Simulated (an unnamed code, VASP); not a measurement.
# Al31O46 (amorphous Al2O3) in two plane-wave programs, part 2 of 2

One calculation is typed for both programs; each brings its own data sets. How far apart do they land? Of the first pair: The structure shown is the start of the unnamed-code relaxation below; VASP solves that cell, so the two are compared at the walk's first step.

VASP 6.6.1 and the unnamed code.

So far. Step 3 (VASP: single point, PBE, start cell, pair 1): The run ends at a pressure of -2.04 GPa, with forces up to 0.96 eV/Å.

## (4) Differences

Known differences besides the potentials themselves: the cutoff is 420 eV in the unnamed code and 520 eV in VASP (PREC = Accurate, projectors in real space). Total energies have different zeros and are not compared.

Forces on 9 of the 154 atoms, those with the largest forces and the largest differences (eV/Å; atoms numbered as in POSCAR):

```csv
atom,"unnamed code x, y, z","VASP x, y, z"
Al1,"0.012, -0.005, 0.011","0.035, -0.024, 0.038"
Al6,"-0.010, 0.003, -0.013","-0.030, 0.032, -0.032"
Al18,"-0.259, -0.440, 0.302","-0.278, -0.443, 0.338"
Al25,"0.170, -0.187, 0.283","0.154, -0.186, 0.288"
Al36,"0.203, 0.620, -0.699","0.198, 0.625, -0.704"
Al57,"0.174, -0.057, -0.087","0.183, -0.055, -0.101"
O85,"0.203, 0.082, -0.004","0.212, 0.089, 0.005"
O92,"-0.004, -0.066, 0.267","0.006, -0.054, 0.281"
O130,"-0.272, -0.117, 0.065","-0.287, -0.111, 0.043"
```

The forces differ by 10 meV/Å r.m.s., which is 15.9 % of the r.m.s. force of 0.066 eV/Å (both taken over all components). Moments aren't recorded for both runs of this pair, so they may hold unlike magnetic states.

## (5) the unnamed code: relaxation, PBE

This run makes the geometry at which the two programs are then compared.

The structure compared here is the end of the unnamed-code relaxation.

This is the run of step 2 again, met here at its other cell.

## (6) VASP: single point, PBE, relaxed atoms in a fixed cell, pair 2

The same cell, functional, mesh and smearing now go to VASP, with its own data sets.

The input, INCAR:

```
SYSTEM = Al31O46
PREC = Accurate
ENCUT = 520
EDIFF = 1E-06
NELM = 200
ISMEAR = -1
SIGMA = 0.025
LREAL = Auto
ALGO = Normal
GGA = PE
NBANDS = 476
ISPIN = 2
MAGMOM = 0 -0 0 -0 0 0 -0 0 -0 0 -0 0 -0 -0 0 -0 0 -0 0 0 -0 -0 -0 0 0 -0 -0 -0 -0 -0 -0 -0 -0 -0 0 0 -0 -0 -0 0 -0 -0 -0 -0 -0 0 0 0 -0 0 -0 0 0 -0 -0 -0 -0 0 0 0 -0 0 -0 0 0 0 -0 0 -0 -0 -0 -0 -0 0 -0 0 0 0 0 0 -0 -0 0 0 -0 0 0 0 -0 0 0 -0 0 0 0 -0 -0 0 -0 -0 -0 0 -0 0 -0 -0 -0 -0 0 -0 0 -0 -0 -0 0 -0 0 -0 0 0 -0 -0 -0 0 -0 0 -0 0 -0 -0 0 -0 0 -0 0 -0 0 0 0 0 0 0 -0 0 -0 0 0 -0 0 -0 -0 0 -0 0
LORBIT = 11
LWAVE = .FALSE.
LCHARG = .FALSE.
ISIF = 2
LASPH = .TRUE.
GGA_COMPAT = .FALSE.
```

The input, POSCAR:

```
Al31O46
1.0
   12.4819000000      0.0000000000      0.0000000000
    0.0000000000     12.4819000000      0.0000000000
    0.0000000000      0.0000000000     12.4819000000
Al O
62 92
Direct
    0.3054500000      0.6709200000      0.0170100000
    0.8536700000      0.9305700000      0.4654100000
[... 4 atom lines left out ...]
    0.9432300000      0.8423900000      0.9010100000
[... 2 atom lines left out ...]
    0.8264500000      0.2231900000      0.2332300000
    0.4295800000      0.9271200000      0.2599800000
[... 1 atom line left out ...]
    0.1912200000      0.0634100000      0.1867700000
[... 4 atom lines left out ...]
    0.9395500000      0.0164200000      0.1711800000
[... 1 atom line left out ...]
    0.7891900000      0.8780800000      0.7388100000
[... 4 atom lines left out ...]
    0.7461800000      0.9297000000      0.0203800000
[... 9 atom lines left out ...]
    0.6435000000      0.0599100000      0.3202900000
    0.8359000000      0.8240600000      0.2204200000
[... 1 atom line left out ...]
    0.6822700000      0.1725600000      0.0798000000
    0.0229600000      0.1261500000      0.3896800000
[... 4 atom lines left out ...]
    0.7733400000      0.5845000000      0.1635400000
[... 3 atom lines left out ...]
    0.0000000000      0.6898100000      0.1085300000
[... 1 atom line left out ...]
    0.6712700000      0.8205500000      0.4082100000
[... 1 atom line left out ...]
    0.6505200000      0.0895400000      0.8499500000
[... 2 atom lines left out ...]
    0.6062800000      0.7785600000      0.1687100000
[... 1 atom line left out ...]
    0.0689400000      0.0304300000      0.9678300000
[... 2 atom lines left out ...]
    0.0697900000      0.8624700000      0.2939600000
[... 1 atom line left out ...]
    0.4891800000      0.8369200000      0.9844600000
[... 2 atom lines left out ...]
    0.5574200000      0.9775500000      0.2514900000
[... 3 atom lines left out ...]
    0.7719200000      0.2756300000      0.3549200000
[... 5 atom lines left out ...]
    0.8018400000      0.2625000000      0.0964200000
    0.6463900000      0.6452100000      0.1204800000
    0.7122200000      0.0046000000      0.7512700000
[... 2 atom lines left out ...]
    0.8064700000      0.8864600000      0.8999900000
[... 4 atom lines left out ...]
    0.0727100000      0.9774300000      0.2092200000
[... 1 atom line left out ...]
    0.8707500000      0.6898300000      0.1808700000
[... 4 atom lines left out ...]
    0.9259100000      0.8725200000      0.3236400000
[... 4 atom lines left out ...]
    0.1928500000      0.0192900000      0.0402500000
[... 1 atom line left out ...]
    0.9333600000      0.1315300000      0.2675600000
[... 5 atom lines left out ...]
    0.7976900000      0.7893100000      0.4781300000
    0.9717800000      0.0223100000      0.4757600000
[... 1 atom line left out ...]
    0.7159600000      0.1258200000      0.2129800000
[... 7 atom lines left out ...]
    0.4720100000      0.7843300000      0.2227200000
    0.0690600000      0.9198800000      0.8777800000
[... 1 atom line left out ...]
    0.5720600000      0.2325800000      0.0239400000
[... 8 atom lines left out ...]
    0.7027400000      0.7970700000      0.2692700000
[... 1 atom line left out ...]
    0.9503600000      0.0470500000      0.0373000000
[... 2 atom lines left out ...]
    0.6966200000      0.0611900000      0.9865500000
    0.0904800000      0.7409100000      0.2194700000
[... 3 atom lines left out ...]
    0.9719300000      0.7936700000      0.0243000000
[... 1 atom line left out ...]
    0.9191200000      0.7995000000      0.7667700000
[... 2 atom lines left out ...]
    0.7261400000      0.9690100000      0.4013700000
    0.6231800000      0.8505500000      0.0468600000
[... 9 atom lines left out ...]
    0.3266200000      0.1559400000      0.9391500000
```

The input, KPOINTS:

```
Automatic mesh
0
Gamma
1 1 1
0 0 0
```

Potentials, in the order of the species: Al and O (PBE family, release 64).

The run is started by

```console
> export OMP_NUM_THREADS=3
> mpirun -np 1 vasp_gam
```

Numbers of over 12 decimals in the logs are rounded to 6 here.

The program printed:

```text
[... set-up lines as in an earlier step ...]
 entering main loop
       N       E                     dE             d eps       ncg     rms          rms(c)
DAV:   1     0.634534893735E+04    0.63453E+04   -0.42215E+05  1928   0.150E+03
DAV:   2    -0.683756958574E+03   -0.70291E+04   -0.67779E+04  2384   0.355E+02
DAV:   3    -0.128641095258E+04   -0.60265E+03   -0.59835E+03  2232   0.110E+02
DAV:   4    -0.129839276779E+04   -0.11982E+02   -0.11931E+02  2248   0.170E+01
[...]
DAV:  17    -0.112640857613E+04    0.16629E-05   -0.49365E-05  2312   0.161E-02    0.124E-02
DAV:  18    -0.112640857469E+04    0.14400E-05   -0.20341E-05  2184   0.919E-03    0.642E-03
DAV:  19    -0.112640857422E+04    0.46458E-06   -0.25601E-06  1624   0.464E-03
   1 F= -.11264086E+04 E0= -.11264086E+04  d E =-.593459E-11  mag=     0.0000
```

From OUTCAR (step 6):

```text
  Total      -35.3229093    -26.1606311    -19.3602206      0.9933046     -7.6955370     -9.6058127
[...]
15        0.341   0.424   0.000   0.765
   16        0.332   0.409   0.000   0.741
   17        0.343   0.419   0.000   0.762
   18        0.355   0.389   0.000   0.744
   19        0.316   0.385   0.000   0.702
   20        0.304   0.362   0.000   0.666
   21        0.336   0.404   0.000   0.741
   22        0.344   0.433   0.000   0.777
   23        0.342   0.416   0.000   0.758
   24        0.344   0.429   0.000   0.773
   25        0.347   0.366   0.000   0.713
   26        0.303   0.381   0.000   0.684
   27        0.346   0.433   0.000   0.779
   28        0.341   0.424   0.000   0.766
[...]
--------------------------------------------------
tot        163.137 357.458   0.000 520.594

 magnetization (x)
# of ion       s       p       d       tot
------------------------------------------
    1       -0.000  -0.000   0.000  -0.000
    2       -0.000  -0.000   0.000  -0.000
    3        0.000   0.000   0.000   0.000
    4       -0.000  -0.000   0.000  -0.000
    5        0.000   0.000   0.000   0.000
    6        0.000   0.000   0.000   0.000
    7        0.000   0.000   0.000   0.000
    8       -0.000  -0.000   0.000  -0.000
    9       -0.000  -0.000   0.000  -0.000
   10       -0.000  -0.000   0.000  -0.000
   11        0.000  -0.000   0.000  -0.000
   12        0.000   0.000   0.000   0.000
   13        0.000  -0.000   0.000  -0.000
[...]
--------------------------------------------------
tot         -0.000   0.000   0.000   0.000

[... 1 part as in an earlier step ...]

[... 1 further part left out ...]
[key lines of the parts left out:]
E-fermi :   3.7375
```

The run ends at a pressure of -2.22 GPa, with forces up to 0.069 eV/Å.

## (7) Differences

Compared:

```csv
quantity,unnamed code,VASP,difference
gap on the k mesh (eV),3.005,3.010,-0.006
```

The largest component of a force difference here is 34 meV/Å. A gap on the mesh is an upper bound, since the band edges may lie between its points.

## (8) Results

```
r.m.s. force difference (single point, PBE, start cell, pair 1)                            : 10 meV/Å
difference in gap on the k mesh (single point, PBE, relaxed atoms in a fixed cell, pair 2) : -0.0057 eV
r.m.s. force difference (single point, PBE, relaxed atoms in a fixed cell, pair 2)         : 10 meV/Å
```

The r.m.s. force difference is 10 meV/Å (single point, PBE, start cell, pair 1), within the 12 meV/Å picked in this series as the mark of a large difference. How closely two codes agree says nothing of how well the functional describes the real material.

[Lines on the potential files, build, host, timing and source positions are cut from VASP's logs without a mark.]

[Logs are printed without paths, hosts, clocks, repeated set-up lines and the standing remarks that a program may print on its own settings, such as how far it seeks lower states.]

[Hosts, paths, dates, database ids (printed as entryN), source tags and the programs' standing remarks are cut or masked in the printed files.]

[VASP runs that did not converge can be left out without a line of their own.]
